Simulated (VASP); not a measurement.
The cell holds one MoSe2 (2H layered) monolayer, with vacuum along c. Ionisation potential and electron affinity count from the cell's own band edges, surface states included.

Data:

```xyz
3
Lattice="3.2693 0.0000 0.0000 -1.6346 2.8313 0.0000 0.0000 0.0000 19.6538" Properties=species:S:1:pos:R:3 pbc="T T T"
Mo     1.6346     0.9438     9.8269
Se     0.0000     1.8875    11.4919
Se     0.0000     1.8875     8.1619
```

Level of theory: PBEsol GGA, VASP's PBE PAW potentials (set 64) (plane waves; VASP). Run with 400 eV cut-off, 12×12×1 Γ-centred mesh, Gaussian smearing of 0.050 eV, potentials Mo_sv Se.

### Question
Predict its energy to cut it from the bulk, per area, ionisation potential, electron affinity, band gap (on the k-mesh).

### Answer

```yaml
energy_to_cut_it_from_the_bulk_per_area: 4.4 meV/Å²
ionisation_potential: 5.36 eV
electron_affinity: 3.77 eV
band gap (on the k-mesh): 1.58 eV
```

The cell is a sheet with vacuum, built from MoSe2 (2H layered).
